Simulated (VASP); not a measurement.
# TiCl2 (Fm-3m) in VASP: notebook

TiCl2 is run at these levels: r2SCAN; tasks: single point.

Program: VASP 6.6.1. These are calculated values, not measurements. Logs are shortened: lines on timing, memory, paths and dates and some standing lists are left out, and cuts for length are marked.

### Step 1. The cell of the first run

The structure is cubic, space group Fm-3m (No. 225). The conventional cell has a = 6.269 Å, b = 6.269 Å, c = 6.269 Å, α = 90.00°, β = 90.00°, γ = 90.00°. Within 3.6 Å of Ti (site symmetry m-3m) lie 8 Cl at 2.71 Å. Within 3.6 Å of Cl (site symmetry -43m) lie 4 Ti at 2.71 Å and 6 Cl at 3.13 Å.

### Step 2. Single point, r2SCAN, collinear spin

POSCAR

```
TiCl2
1.0
    0.0000000000      3.1345682126      3.1345682126
    3.1345682126      0.0000000000      3.1345682126
    3.1345682126      3.1345682126      0.0000000000
Ti Cl
1 2
Direct
    0.0000000000      0.0000000000      0.0000000000
    0.2500000000      0.2500000000      0.2500000000
    0.7500000000      0.7500000000      0.7500000000
```

INCAR.step1

```
PREC = Accurate
ENCUT = 520
ISMEAR = 0
SIGMA = 0.02
LREAL = F
LASPH = T
NELM = 150
ISPIN = 2
MAGMOM = 1 0 0
LMAXMIX = 4
NBANDS = 24
GGA = PE
ALGO = Normal
EDIFF = 1E-4
LWAVE = T
LCHARG = F
```

INCAR.step2

```
PREC = Accurate
ENCUT = 520
EDIFF = 1E-7
ISMEAR = 0
SIGMA = 0.02
LREAL = F
LASPH = T
NELM = 150
ALGO = Normal
ISIF = 2
LWAVE = F
LCHARG = F
ISPIN = 2
MAGMOM = 1 0 0
LORBIT = 11
LMAXMIX = 4
METAGGA = R2SCAN
LMIXTAU = T
NBANDS = 24
ISTART = 1
```

KPOINTS

```
regular mesh
0
Gamma
  8 8 8
```

Potentials or basis: VASP PAW PBE potentials, release 64 (Ti_sv, Cl).

Started as:

```
cat potpaw_PBE.64/Ti_sv/POTCAR potpaw_PBE.64/Cl/POTCAR > POTCAR
cp INCAR.step1 INCAR
mpirun -np 1 vasp_std > vasp.out
cp INCAR.step2 INCAR
mpirun -np 1 vasp_std > vasp.out
```

OUTCAR:

```text
PREC = Accurate
   ENCUT = 520
   EDIFF = 1E-7
   ISMEAR = 0
   LREAL = F
   LASPH = T
   NELM = 150
   ISIF = 2
   ISPIN = 2
   LORBIT = 11
   METAGGA = R2SCAN
   ISTART = 1

 ion  position               nearest neighbor table
   1  0.000  0.000  0.000-   2 2.71   3 2.71   3 2.71   3 2.71   3 2.71   2 2.71   2 2.71   2 2.71

   2  0.250  0.250  0.250-   1 2.71   1 2.71   1 2.71   1 2.71
   3  0.750  0.750  0.750-   1 2.71   1 2.71   1 2.71   1 2.71

  LATTYP: Found a face centered cubic cell.
 ALAT       =     6.2691364252

  Lattice vectors:

 A1 = (   0.0000000000,   3.1345682126,   3.1345682126)
 A2 = (   3.1345682126,   0.0000000000,   3.1345682126)
 A3 = (   3.1345682126,   3.1345682126,   0.0000000000)

Analysis of symmetry for initial positions (statically):
=====================================================================
 Subroutine PRICEL returns:
 Original cell was already a primitive cell.

 Routine SETGRP: Setting up the symmetry group for a
 face centered cubic supercell.

 Subroutine GETGRP returns: Found 48 space group operations
 (whereof 48 operations were pure point group operations)
 out of a pool of 48 trial point group operations.

The static configuration has the point symmetry O_h .

Analysis of symmetry for dynamics (positions and initial velocities):
=====================================================================
 Subroutine PRICEL returns:
 Original cell was already a primitive cell.

 Routine SETGRP: Setting up the symmetry group for a
 face centered cubic supercell.

 Subroutine GETGRP returns: Found 48 space group operations
 (whereof 48 operations were pure point group operations)
 out of a pool of 48 trial point group operations.

The dynamic configuration has the point symmetry O_h .

Analysis of structural, dynamic, and magnetic symmetry:
=====================================================================
 Subroutine PRICEL returns:
 Original cell was already a primitive cell.

 Routine SETGRP: Setting up the symmetry group for a
 face centered cubic supercell.

 Subroutine GETGRP returns: Found 48 space group operations
 (whereof 48 operations were pure point group operations)
 out of a pool of 48 trial point group operations.

The overall configuration has the point symmetry O_h .

 Subroutine INISYM returns: Found 48 space group operations
 (whereof 48 operations are pure point group operations),
 and found     1 'primitive' translations

----------------------------------------------------------------------------------------

                                     Primitive cell

  volume of cell :      61.5975

  direct lattice vectors                    reciprocal lattice vectors
     0.000000000  3.134568213  3.134568213    -0.159511603  0.159511603  0.159511603
     3.134568213  0.000000000  3.134568213     0.159511603 -0.159511603  0.159511603
     3.134568213  3.134568213  0.000000000     0.159511603  0.159511603 -0.159511603

  length of vectors
     4.432948878  4.432948878  4.432948878     0.276282201  0.276282201  0.276282201

  position of ions in fractional coordinates (direct lattice)
     0.000000000  0.000000000  0.000000000
     0.250000000  0.250000000  0.250000000
     0.750000000  0.750000000  0.750000000

  ion indices of the primitive-cell ions
   primitive index   ion index
                 1           1
                 2           2
                 3           3

----------------------------------------------------------------------------------------

 KPOINTS: regular mesh

Automatic generation of k-mesh.
 Grid dimensions read from file:
 generate k-points for:    8    8    8

 Generating k-lattice:

  Cartesian coordinates                     Fractional coordinates (reciprocal lattice)
    -0.019938950  0.019938950  0.019938950     0.125000000  0.000000000  0.000000000
     0.019938950 -0.019938950  0.019938950     0.000000000  0.125000000  0.000000000
     0.019938950  0.019938950 -0.019938950     0.000000000  0.000000000  0.125000000

  Length of vectors
     0.034535275  0.034535275  0.034535275

  Shift w.r.t. Gamma in fractional coordinates (k-lattice)
     0.000000000  0.000000000  0.000000000

 Subroutine IBZKPT returns following result:
 ===========================================

 Found     29 irreducible k-points:

 Following reciprocal coordinates:
            Coordinates               Weight
  0.000000  0.000000  0.000000      1.000000
  0.125000  0.000000  0.000000      8.000000
  0.250000  0.000000  0.000000      8.000000
  0.375000  0.000000  0.000000      8.000000
  0.500000  0.000000  0.000000      4.000000
  0.125000  0.125000  0.000000      6.000000
[... 16 lines left out ...]
  0.500000  0.250000  0.125000     48.000000
 -0.375000  0.250000  0.125000     24.000000
 [... further k-points ...]
   k-points           NKPTS =     29   k-points in BZ     NKDIM =     29   number of bands    NBANDS=     24
   number of dos      NEDOS =    301   number of ions     NIONS =      3
   total plane-waves  NPLWV =  46656
   dimension x,y,z NGX =    36 NGY =   36 NGZ =   36
   dimension x,y,z NGXF=    72 NGYF=   72 NGZF=   72
   ions per type =               1   2
   NGX,Y,Z   is equivalent  to a cutoff of  13.50, 13.50, 13.50 a.u.
   NGXF,Y,Z  is equivalent  to a cutoff of  27.00, 27.00, 27.00 a.u.
 SYSTEM =  unknown system
   PREC   = accura    normal or accurate (medium, high low for compatibility)
   ISTART =      1    job   : 0-new  1-cont  2-samecut
   ICHARG =      0    charge: 1-file 2-atom 10-const
   ISPIN  =      2    spin polarized calculation?
   LNONCOLLINEAR =      F non collinear calculations
   LSORBIT =      F    spin-orbit coupling
   LASPH  =      T    aspherical Exc in radial PAW
   ENCUT  =  520.0 eV  38.22 Ry    6.18 a.u.   8.24  8.24  8.24*2*pi/ulx,y,z
   NELM   =    150;   NELMIN=  2; NELMDL=  0     # of ELM steps
   EDIFF  = 0.1E-06   stopping-criterion for ELM
   LREAL  =      F    real-space projection
   EDIFFG = 0.1E-05   stopping-criterion for IOM
   NSW    =      0    number of steps for IOM
   IBRION =     -1    ionic relax: 0-MD 1-quasi-New 2-CG
   NFREE  =      0    steps in history (QN), initial steepest desc. (CG)
   ISIF   =      2    stress and relaxation
   ISYM   =      2    0-nonsym 1-usesym 2-fastsym
   POTIM  = 0.5000    time-step for ionic-motion
   TEBEG  =    0.0;   TEEND  =   0.0 temperature during run
   PSTRESS=    0.0 pullay stress
   NELECT =      26.0000    total number of electrons
   NUPDOWN=      -1.0000    fix difference up-down
   EMIN   =  10.00;   EMAX   =-10.00  energy-range for DOS
   EFERMI =   0.00;   METHOD = LEGACY
   ISMEAR =     0;   SIGMA  =   0.02  broadening in eV -4-tet -1-fermi 0-gaus
   EFERMI_NEDOS =   21; number of points for ismear=-14 and -15
   IALGO  =     38    algorithm
   IMIX   =      4    mixing-type and parameters
     AMIX     =   0.40;   BMIX     =  1.00
     AMIX_MAG =   1.60;   BMIX_MAG =  1.00
  volume/ion in A,a.u.               =      20.53       138.56
  Fermi-wavevector in a.u.,A,eV,Ry     =   1.228037  2.320654 20.518614  1.508076
  Thomas-Fermi vector in A             =   2.362978
   LORBIT       =     11    0 simple, 1 ext, 2 COOP (PROOUT), +10 PAW based schemes
   METAGGA = R2SCAN    functional components
   LHFCALC =     F    Hartree Fock is set to
   AEXX    =    0.0000 exact exchange contribution
   IVDW    =     0    specifies the selected vdW correction
   LEPSILON=     F    determine dielectric tensor
   LRPA    =     F    only Hartree local field effects (RPA)
 spin polarized calculation
 Gauss-broadening in eV      SIGMA  =   0.02
  energy-cutoff  :      520.00
  volume of cell :       61.60
 maximum number of plane-waves:      1678
 NGX is ok and might be reduce to    36
   NGX = 17   NGY = 17   NGZ = 17

 number of electron      26.0000000 magnetization       2.0000000

 Free energy of the ion-electron system (eV)
  ---------------------------------------------------
  ext. energy  EPLUGINS =         0.00000000
  ---------------------------------------------------
  free energy    TOTEN  =       -29.87970670 eV

  energy without entropy =      -29.87970670  energy(sigma->0) =      -29.87970670

 E-fermi :   5.5615     XC(G=0): -10.1880

 val. band max:        5.3711148395   @ k =  -0.2500   0.2500   0.0000
 cond. band min:       7.2283496923   @ k =   0.5000   0.5000   0.0000
 fundamental gap:      1.8572348528
 Fermi energy:         5.5615089254

 spin component 1

 k-point     1 :       0.0000    0.0000    0.0000
  band No.  band energies     occupation
      1     -54.1825      1.00000
      2     -29.5076      1.00000
      3     -29.5075      1.00000
      4     -29.5074      1.00000
      5     -12.5979      1.00000
      6     -10.5870      1.00000
[... 16 lines left out ...]
     23      14.1457      0.00000
     24      16.2666      0.00000
[... 598 lines left out ...]
      2     -29.5177      1.00000
      3     -29.5123      1.00000
      4     -29.5099      1.00000
      5     -11.5980      1.00000
      6     -11.5448      1.00000
[... 16 lines left out ...]
     23      16.2484      0.00000
     24      16.4962      0.00000

 [... further k-points ...]

 spin component 2

 k-point     1 :       0.0000    0.0000    0.0000
  band No.  band energies     occupation
      1     -52.3254      1.00000
      2     -27.5809      1.00000
      3     -27.5808      1.00000
      4     -27.5805      1.00000
      5     -12.5957      1.00000
      6     -10.6159      1.00000
[... 16 lines left out ...]
     23      15.0291      0.00000
     24      17.1363      0.00000
[... 598 lines left out ...]
      2     -27.5936      1.00000
      3     -27.5867      1.00000
      4     -27.5836      1.00000
      5     -11.6155      1.00000
      6     -11.5644      1.00000
[... 16 lines left out ...]
     23      16.6481      0.00000
     24      16.7271      0.00000

 [... further k-points ...]
[... 5 lines left out ...]
  --------------------------------------------------------------------------------------
  -------------------------------------------------------------------------------------
  Total       -0.0041677     -0.0041677     -0.0041677      0.0000000      0.0000000      0.0000000
  in kB       -0.1084035     -0.1084035     -0.1084035      0.0000000      0.0000000      0.0000000
  external PRESSURE =      -0.1084035 kB  Pullay stress =       0.0000000 kB

 VOLUME and BASIS-vectors are now :
 -----------------------------------------------------------------------------
  energy-cutoff  :      520.00
  volume of cell :       61.60
      direct lattice vectors                 reciprocal lattice vectors
     0.000000000  3.134568213  3.134568213    -0.159511603  0.159511603  0.159511603
     3.134568213  0.000000000  3.134568213     0.159511603 -0.159511603  0.159511603
     3.134568213  3.134568213  0.000000000     0.159511603  0.159511603 -0.159511603

 POSITION                                       TOTAL-FORCE (eV/Angst)
 -----------------------------------------------------------------------------------
      0.00000      0.00000      0.00000        -0.000000      0.000000     -0.000000
      1.56728      1.56728      1.56728         0.000000     -0.000000      0.000000
      4.70185      4.70185      4.70185         0.000000     -0.000000     -0.000000
 -----------------------------------------------------------------------------------
    total drift:                               -0.000000      0.000000      0.000000

  FREE ENERGIE OF THE ION-ELECTRON SYSTEM (eV)
  ---------------------------------------------------
  free  energy   TOTEN  =       -29.8797067037 eV

  energy  without entropy=      -29.8797067037  energy(sigma->0) =      -29.87970670

 total charge

# of ion       s       p       d       tot
------------------------------------------
    1        2.081   6.021   1.949  10.050
    2        1.607   3.599   0.000   5.206
    3        1.607   3.599   0.000   5.206
--------------------------------------------------
tot          5.294  13.218   1.949  20.461

 magnetization (x)

# of ion       s       p       d       tot
------------------------------------------
    1        0.020   0.011   1.645   1.676
    2       -0.001  -0.026   0.000  -0.027
    3       -0.001  -0.026   0.000  -0.027
--------------------------------------------------
tot          0.018  -0.041   1.645   1.622
```

It took 2.9 min on 1 thread of Intel Xeon 6975P-C (Granite Rapids), shared host; peak memory 0.28 GiB.

Results:

```
Free energy                                           : -29.8797 eV
Pressure                                              : 0.0 GPa
Band gap on the k mesh                                : 1.86 eV (least direct gap 1.88 eV)
Net moment                                            : 2.00 μB per cell
Site moments                                          : Ti +1.68; Cl -0.03 μB
Valence electrons inside the program's atomic spheres : Ti 10.05; Cl 5.21
```

Caveat: the PAW data sets were made with another functional, which shifts forces and pressure a little. A k mesh can miss the band edges.

### Step 3. Single point, r2SCAN, collinear spin

POSCAR is that of step 2.

INCAR.step1

```
PREC = Accurate
ENCUT = 520
ISMEAR = 0
SIGMA = 0.02
LREAL = False
LASPH = True
NELM = 150
ISPIN = 2
MAGMOM = 2.5 0 0
LMAXMIX = 4
NBANDS = 24
GGA = PE
ALGO = Normal
EDIFF = 1E-4
LWAVE = True
LCHARG = False
```

INCAR.step2

```
PREC = Accurate
ENCUT = 520
EDIFF = 1E-6
ISMEAR = 0
SIGMA = 0.02
LREAL = False
LASPH = True
NELM = 150
ALGO = Normal
ISIF = 2
LWAVE = False
LCHARG = False
ISPIN = 2
MAGMOM = 2.5 0 0
LORBIT = 11
LMAXMIX = 4
METAGGA = R2SCAN
LMIXTAU = True
NBANDS = 24
ISTART = 1
```

KPOINTS

```
Automatic mesh
0
Gamma
  8 8 8
```

Potentials or basis: VASP PAW PBE potentials, release 64 (Ti_sv, Cl).

Started as:

```
cat potpaw_PBE.64/Ti_sv/POTCAR potpaw_PBE.64/Cl/POTCAR > POTCAR
cp INCAR.step1 INCAR
mpirun -np 1 vasp_std > vasp.out
cp INCAR.step2 INCAR
mpirun -np 1 vasp_std > vasp.out
```

OUTCAR:

```text
PREC = Accurate
   ENCUT = 520
   EDIFF = 1E-6
   ISMEAR = 0
   LREAL = False
   LASPH = True
   NELM = 150
   ISIF = 2
   ISPIN = 2
   LORBIT = 11
   METAGGA = R2SCAN
   ISTART = 1

 ion  position               nearest neighbor table
   1  0.000  0.000  0.000-   2 2.71   3 2.71   3 2.71   3 2.71   3 2.71   2 2.71   2 2.71   2 2.71

   2  0.250  0.250  0.250-   1 2.71   1 2.71   1 2.71   1 2.71
   3  0.750  0.750  0.750-   1 2.71   1 2.71   1 2.71   1 2.71

  LATTYP: Found a face centered cubic cell.
 ALAT       =     6.2691364252

  Lattice vectors:

 A1 = (   0.0000000000,   3.1345682126,   3.1345682126)
 A2 = (   3.1345682126,   0.0000000000,   3.1345682126)
 A3 = (   3.1345682126,   3.1345682126,   0.0000000000)

Analysis of symmetry for initial positions (statically):
=====================================================================
 Subroutine PRICEL returns:
 Original cell was already a primitive cell.

 Routine SETGRP: Setting up the symmetry group for a
 face centered cubic supercell.
[... 847 lines left out ...]
      1     -52.3254      1.00000
      2     -27.5809      1.00000
      3     -27.5809      1.00000
      4     -27.5806      1.00000
      5     -12.5958      1.00000
      6     -10.6159      1.00000
[... 637 lines left out ...]
     23      16.6481      0.00000
     24      16.7272      0.00000

 [... further k-points ...]
[... 5 lines left out ...]
  --------------------------------------------------------------------------------------
  -------------------------------------------------------------------------------------
  Total       -0.0001231     -0.0001231     -0.0001231     -0.0000000     -0.0000000     -0.0000000
  in kB       -0.0032012     -0.0032012     -0.0032012     -0.0000000     -0.0000000     -0.0000000
  external PRESSURE =      -0.0032012 kB  Pullay stress =       0.0000000 kB

 VOLUME and BASIS-vectors are now :
 -----------------------------------------------------------------------------
  energy-cutoff  :      520.00
  volume of cell :       61.60
      direct lattice vectors                 reciprocal lattice vectors
     0.000000000  3.134568213  3.134568213    -0.159511603  0.159511603  0.159511603
     3.134568213  0.000000000  3.134568213     0.159511603 -0.159511603  0.159511603
     3.134568213  3.134568213  0.000000000     0.159511603  0.159511603 -0.159511603

 POSITION                                       TOTAL-FORCE (eV/Angst)
 -----------------------------------------------------------------------------------
      0.00000      0.00000      0.00000        -0.000000      0.000000     -0.000000
      1.56728      1.56728      1.56728         0.000000     -0.000000      0.000000
      4.70185      4.70185      4.70185        -0.000000      0.000000     -0.000000
 -----------------------------------------------------------------------------------
    total drift:                               -0.000000      0.000000      0.000000

  FREE ENERGIE OF THE ION-ELECTRON SYSTEM (eV)
  ---------------------------------------------------
  free  energy   TOTEN  =       -29.8797074242 eV

  energy  without entropy=      -29.8797074242  energy(sigma->0) =      -29.87970742

 total charge

# of ion       s       p       d       tot
------------------------------------------
    1        2.081   6.021   1.949  10.050
    2        1.607   3.599   0.000   5.206
    3        1.607   3.599   0.000   5.206
--------------------------------------------------
tot          5.294  13.218   1.949  20.461

 magnetization (x)

# of ion       s       p       d       tot
------------------------------------------
    1        0.020   0.011   1.645   1.676
    2       -0.001  -0.026   0.000  -0.027
    3       -0.001  -0.026   0.000  -0.027
--------------------------------------------------
tot          0.018  -0.041   1.645   1.622
```

OUTCAR.step1:

```text
PREC = Accurate
   ENCUT = 520
   ISMEAR = 0
   LREAL = False
   LASPH = True
[... 1543 lines left out ...]
      0.00000      0.00000      0.00000         0.000000      0.000000      0.000000
      1.56728      1.56728      1.56728         0.000000      0.000000      0.000000
      4.70185      4.70185      4.70185        -0.000000     -0.000000     -0.000000
 -----------------------------------------------------------------------------------
    total drift:                               -0.000000      0.000000      0.000000

  FREE ENERGIE OF THE ION-ELECTRON SYSTEM (eV)
  ---------------------------------------------------
  free  energy   TOTEN  =       -15.0447581414 eV

  energy  without entropy=      -15.0447581414  energy(sigma->0) =      -15.04475814
```

OSZICAR.step1:

```text
N       E                     dE             d eps       ncg     rms          rms(c)
DAV:   1     0.253678368846E+03    0.25368E+03   -0.11948E+04  2784   0.107E+03
DAV:   2     0.644679745736E+01   -0.24723E+03   -0.23148E+03  3080   0.311E+02
DAV:   3    -0.147976171100E+02   -0.21244E+02   -0.20947E+02  3784   0.922E+01
DAV:   4    -0.154525718080E+02   -0.65495E+00   -0.65226E+00  3656   0.157E+01
DAV:   5    -0.154664760459E+02   -0.13904E-01   -0.13903E-01  3720   0.217E+00    0.108E+01
DAV:   6    -0.148847809579E+02    0.58170E+00   -0.31500E+00  3304   0.150E+01    0.573E+00
DAV:   7    -0.150176803052E+02   -0.13290E+00   -0.40822E-01  3400   0.483E+00    0.303E+00
DAV:   8    -0.150362775581E+02   -0.18597E-01   -0.52998E-02  3320   0.186E+00    0.170E+00
DAV:   9    -0.150426015388E+02   -0.63240E-02   -0.11909E-02  3256   0.857E-01    0.448E-01
DAV:  10    -0.150443942103E+02   -0.17927E-02   -0.21267E-03  3448   0.308E-01    0.121E-01
DAV:  11    -0.150445346918E+02   -0.14048E-03   -0.19938E-04  3368   0.889E-02    0.562E-02
DAV:  12    -0.150447110338E+02   -0.17634E-03   -0.13376E-04  2904   0.692E-02    0.268E-02
DAV:  13    -0.150447581414E+02   -0.47108E-04   -0.41636E-05  2560   0.415E-02
   1 F= -.15044758E+02 E0= -.15044758E+02  d E =-.100610E-58  mag=     2.0001
```

Wall time 2.5 min (1 thread of Intel Xeon 6975P-C (Granite Rapids), shared host); peak memory 0.28 GiB.

What came out:

* Free energy: -29.8797 eV
* Pressure: 0.0 GPa
* Band gap on the k mesh: 1.86 eV (least direct gap 1.88 eV)
* Net moment: 2.00 μB per cell
* Site moments: Ti +1.68; Cl -0.03 μB
* Valence electrons inside the program's atomic spheres: Ti 10.05; Cl 5.21

Caveat: the PAW data sets were made with another functional, which shifts forces and pressure a little. A k mesh can miss the band edges.

(Continued in part 2 of 2.)
